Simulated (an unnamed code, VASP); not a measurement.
# Ta (Ta(110) slab): VASP beside the unnamed code, part 2 of 2

Wanted: the spread between two codes on one cell, functional and k mesh. The cell is taken from a series of runs on this material, whose earlier steps may have relaxed, scaled, displaced or heated it; both programs get it as it stands.

VASP 6.6.1 and the unnamed code.

So far: The structure; VASP: single point, PBE.

## (3) the unnamed code: single point, PBE

Level of this step: the unnamed code beside VASP: Kohn-Sham DFT, plane waves, PBE (unnamed code).

The unnamed code runs on its default PAW (the set named soft_2) files.

The same cell, functional, mesh and smearing now go to the unnamed code, which takes its cutoff from its data sets.

The input, input.yaml:

```yaml
crystal:
  lattice:
    - [5.75041, 0.0, 0.0]
    - [-1.9168, 5.42154, 0.0]
    - [0.0, 0.0, 26.73797]
  atoms:
    - { symbol: Ta, position: [1.0, 1.0, 0.28406] }
    - { symbol: Ta, position: [0.25, 0.25, 0.36824] }
    - { symbol: Ta, position: [0.0, 0.0, 0.45618] }
    - { symbol: Ta, position: [0.25, 0.25, 0.54382] }
    - { symbol: Ta, position: [0.0, 0.0, 0.63176] }
    - { symbol: Ta, position: [0.25, 0.25, 0.71594] }
    - { symbol: Ta, position: [0.0, 0.5, 0.28406] }
    - { symbol: Ta, position: [0.25, 0.75, 0.36824] }
    - { symbol: Ta, position: [0.0, 0.5, 0.45618] }
    - { symbol: Ta, position: [0.25, 0.75, 0.54382] }
    - { symbol: Ta, position: [0.0, 0.5, 0.63176] }
    - { symbol: Ta, position: [0.25, 0.75, 0.71594] }
    - { symbol: Ta, position: [0.5, 0.0, 0.28406] }
    - { symbol: Ta, position: [0.75, 0.25, 0.36824] }
    - { symbol: Ta, position: [0.5, 0.0, 0.45618] }
    - { symbol: Ta, position: [0.75, 0.25, 0.54382] }
    - { symbol: Ta, position: [0.5, 0.0, 0.63176] }
    - { symbol: Ta, position: [0.75, 0.25, 0.71594] }
    - { symbol: Ta, position: [0.5, 0.5, 0.28406] }
    - { symbol: Ta, position: [0.75, 0.75, 0.36824] }
    - { symbol: Ta, position: [0.5, 0.5, 0.45618] }
    - { symbol: Ta, position: [0.75, 0.75, 0.54382] }
    - { symbol: Ta, position: [0.5, 0.5, 0.63176] }
    - { symbol: Ta, position: [0.75, 0.75, 0.71594] }
kpoints:
  mp_grid: { grid: [7, 7, 1] }
hamiltonian:
  xc: pbe
scf:
  occupations: { method: fermi_dirac, width: 0.1 }
output:
  forces: true
  populations: true
  dos:
    method: { smearing: { sigma: 0.08 } }
    de: 0.1
    projected: { site_lists: { Ta: [Ta] } }
  eigenvalues: true
  write_density: true
  write_potential: true
  volumetric_format: npy
```

Run with:

```bash
$ dft run input.yaml --threads 6 --pin off --max-ram 102400MiB --backend cuda --events-out ev --progress --plain --runs-dir out
```

Numbers of over 12 decimals in the logs are rounded to 6 here.

What it wrote:

```text
Engine: dft, x86_64-unknown-linux-gnu
Pseudopotentials: kind: paw
Pseudopotential: Ta, paw, valence charge 13, recommended cutoff 420 eV (normal), Ta.paw
Functional definition: PBE
  parameter kappa = 0.804
  parameter beta = 0.066725
  exchange = pbe_x(kappa = kappa, mu = beta*pi^2/3)
  correlation = pbe_c(beta = beta)
device memory: the entry about to start is reckoned to put 16.2 GiB on a device that reports 78.6 GiB free
GPU FFT provider: cuFFT
GPU libraries: cuBLAS 13.8.2, cuFFT 12.4.0, cuSOLVER 12.3.4
Crystal: 24 atoms, lattice volume = 833.585 Å³
Basis set: ecut = 420 eV, 16317 PW (Γ), exchange–correlation on 80×80×360 points (8 copies of the dense FFT grid, shifted against one another)
Bands: 188, of which v1, the nominal top of the filled ones, is band 156 counted from 1 (155 counted from 0)
Symmetry: 32 space group operations
Space group: Cmme (ITA 67), of the structure as read, at distance tolerance 9.4e-5 Å
k-points: 16 of 49
Non-local potential: Ta, projectors of the file, l = 0: 3, l = 1: 2, l = 2: 2, l = 3: 1
PAW form: soft (Blöchl's): semilocal exchange-correlation on the pseudo side does not see the compensation charge
PAW one-centre angular grid: Ta, 590 points (default); XC on 64 Gauss nodes
Initial density: superposition of atomic densities (neutral atoms: chi_scale 0, normalization atom), corrected by the library's trained network
Initial wavefunctions: pseudopotential atomic-orbital guess
GPU buffer pool allocated for 288000 grid points (all kernels)
GPU transforms: local potential and band sums: pruned to the plane-wave sphere, on 40×40×180
Functional: x = pbe(κ = 0.804, μ = 0.219515), c = pbe(β = 0.066725)
SCF iter   1: F=—  HF=-238365.866934 eV  |F-HF|=—  |Δ(HF+E_count)|=         —  Δρ=9.67e-3  dr2=3.47e1  ethr=1.77e-3  ⟨swp⟩=8.9  Hψ=14923  notcnv=0  defer=4
preconditioner: auto → LDOS  [metal: Δε(μ)=0.016 eV  Ē_g=3.840 eV  σ=0.100 eV  W_gap=0.04  n_scr=162 (ndim 8)  ℏωp=14.1 eV  f_vac=0.417  D(μ)=29.98/eV (n_scr^D=244)  β→1.0]
SCF iter   2: F=—  HF=-238365.327057 eV  |F-HF|=—  |Δ(HF+E_count)|=   5.40e-1  Δρ=1.85e-3  dr2=3.72e-2  ethr=1.77e-3  ⟨swp⟩=3.8  Hψ=4026  notcnv=0  defer=10
SCF iter   3: F=—  HF=-238365.337383 eV  |F-HF|=—  |Δ(HF+E_count)|=   1.03e-2  Δρ=6.07e-4  dr2=1.59e-2  ethr=1.19e-5  ⟨swp⟩=3.0  Hψ=6044  notcnv=0  defer=16
SCF iter   4: F=—  HF=-238365.338030 eV  |F-HF|=—  |Δ(HF+E_count)|=   6.48e-4  Δρ=1.44e-4  dr2=8.27e-4  ethr=5.08e-6  ⟨swp⟩=2.2  Hψ=4216  notcnv=0  defer=16
SCF iter   5: F=—  HF=-238365.334771 eV  |F-HF|=—  |Δ(HF+E_count)|=   3.26e-3  Δρ=4.43e-5  dr2=4.28e-5  ethr=2.65e-7  ⟨swp⟩=2.1  Hψ=4062  notcnv=0  defer=16
SCF iter   6: F=—  HF=-238365.336015 eV  |F-HF|=—  |Δ(HF+E_count)|=   1.24e-3  Δρ=1.32e-5  dr2=1.67e-6  ethr=1.37e-8  ⟨swp⟩=2.6  Hψ=5592  notcnv=0  defer=13
SCF iter   7: F=—  HF=-238365.336017 eV  |F-HF|=—  |Δ(HF+E_count)|=   1.56e-6  Δρ=3.73e-6  dr2=1.78e-7  ethr=3.21e-11  ⟨swp⟩=21.8  Hψ=28918  notcnv=0
SCF iter   8: F=-238365.336017 eV  HF=-238365.336017 eV  |F-HF|=3.20e-10  |Δ(HF+E_count)|=   1.89e-7  Δρ=1.08e-6  dr2=1.45e-8  ethr=3.21e-11  ⟨swp⟩=13.8  Hψ=31129  notcnv=0
SCF 1 converged in 8 iterations: F = -238365.336017 eV  dr2 = 1.45e-8
  greatest PAW one-centre occupation: 0.999 electrons in one spin orbital (limit 2), on the Ta atom at site 23 (counted from 0), in its partial waves of l = 0
[...]
atom  13  Ta    -0.00000000     0.00000000     0.03497693
  atom  14  Ta     0.00000000     0.00000000    -0.02189000
  atom  15  Ta     0.00000000     0.00000000    -0.02252434
  atom  16  Ta     0.00000000     0.00000000     0.02252434
  atom  17  Ta    -0.00000000     0.00000000     0.02189000
  atom  18  Ta     0.00000000    -0.00000000    -0.03497693
  atom  19  Ta    -0.00000000     0.00000000     0.03497693
  atom  20  Ta     0.00000000     0.00000000    -0.02189000
  atom  21  Ta     0.00000000    -0.00000000    -0.02252434
  atom  22  Ta     0.00000000     0.00000000     0.02252434
  atom  23  Ta     0.00000000     0.00000000     0.02189000
  atom  24  Ta    -0.00000000    -0.00000000    -0.03497693
  max |Σ_I F_I| component: 3.47e-17 eV/Å
--- Band table (eV; the first three rows and the last of 16) ---
  k-point 0: bands = [... 152 lower, 7.9180, 8.0443, 8.0443, 8.0443, 8.0443, 8.1599, 8.2168, 8.3938, ... 28 higher]
  k-point 1: bands = [... 152 lower, 7.7344, 7.7779, 7.7949, 7.8468, 8.0079, 8.0856, 8.2414, 8.2888, ... 28 higher]
  k-point 2: bands = [... 152 lower, 7.4004, 7.4869, 7.4942, 7.5198, 7.7164, 7.7546, 7.7787, 7.8160, ... 28 higher]
  k-point 15: bands = [... 152 lower, 7.6404, 7.6413, 7.6643, 7.7091, 7.7346, 7.7346, 7.8567, 7.8794, ... 28 higher]
--- Löwdin populations: 24 sites ---
  site symbol       q [e]
     0     Ta     12.9542
     1     Ta     12.8719
     2     Ta     12.9052
     3     Ta     12.9052
     4     Ta     12.8719
     5     Ta     12.9542
     6     Ta     12.9542
     7     Ta     12.8719
     8     Ta     12.9052
     9     Ta     12.9052
    10     Ta     12.8719
    11     Ta     12.9542
    12     Ta     12.9542
    13     Ta     12.8719
    14     Ta     12.9052
    15     Ta     12.9052
    16     Ta     12.8719
    17     Ta     12.9542
    18     Ta     12.9542
    19     Ta     12.8719
    20     Ta     12.9052
    21     Ta     12.9052
    22     Ta     12.8719
    23     Ta     12.9542
  spilling = 0.006890 (of n_electrons = 312.000000)
```

Run time: 6 s. Hardware: 1 × NVIDIA H100 80GB HBM3 with 6 threads of AMD EPYC 7R13 (Zen 3), shared host; peak memory 1.4 GiB.

The column dr2 measures how far the density is from self-consistency, as an energy; F and HF (Harris–Foulkes) agree once it is small.

## (4) Comparison

Known differences besides the potentials themselves: the data sets hold 312 valence electrons in the unnamed code (on its default PAW (the set named soft_2) files) and 264 in VASP; the cutoff is 420 eV in the unnamed code and 400 eV in VASP. Total energies have different zeros and are not compared.

The largest component of a force difference here is 6 meV/Å. Where the cell holds vacuum, a pressure given here is an average over it and none of the material.

## (5) Results

- r.m.s. force difference (single point, PBE): 2.3 meV/Å

The r.m.s. force difference is 2.3 meV/Å (single point, PBE), within the 12 meV/Å picked in this series as the mark of a large difference. The data sets hold unlike numbers of valence electrons (312 in the unnamed code and 264 in VASP), so part of the differences may come from the potentials. Such differences can come from data sets, numerical settings and the points named under the comparisons, not from the functional's error against experiment.

[Lines on the potential files, build, host, timing and source positions are cut from VASP's logs without a mark.]

[Logs are printed without paths, hosts, clocks, repeated set-up lines and the standing remarks that a program may print on its own settings, such as how far it seeks lower states.]

[Hosts, paths, dates, database ids (printed as entryN), source tags and the programs' standing remarks are cut or masked in the printed files.]

[VASP runs that did not converge can be left out without a line of their own.]
